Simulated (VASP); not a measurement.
Here is the system:

```yaml
crystal:
  lattice:
    - [1.95291, -3.38065, 0.00000]
    - [1.95291, 3.38065, 0.00000]
    - [0.00000, 0.00000, 6.26813]
  atoms:
    - { symbol: Sn, position: [0.00000, 0.00000, 0.00000] }
    - { symbol: Se, position: [0.33333, 0.66667, 0.25000] }
    - { symbol: Se, position: [0.67597, 0.34263, 0.75000] }
```

Level of theory: PBE GGA, VASP's PBE PAW potentials (set 64) (plane waves; VASP). Run with 400 eV cut-off, 6×6×3 Γ-centred mesh, Gaussian smearing of 0.050 eV, potentials Sn_d Se.

Question: Which forces act on the atoms, in eV/Å?

Answer: 
| atom | Fx | Fy | Fz |
|---|---|---|---|
| Sn1 | 0.087 | 0.005 | 0.006 |
| Se2 | 0.025 | -0.001 | 0.096 |
| Se3 | -0.112 | -0.004 | -0.102 |

Question: Give the stress tensor in GPa (positive for a compressed cell).

Answer: 
```
-0.06   0.03   0.35
 0.03  -0.03   0.01
 0.35   0.01   1.55
```
The pressure is its mean diagonal, 0.48 GPa.

The compound is SnSe2 in the 1T layered structure. The cell was not relaxed at this level, atoms are displaced from their ideal sites.
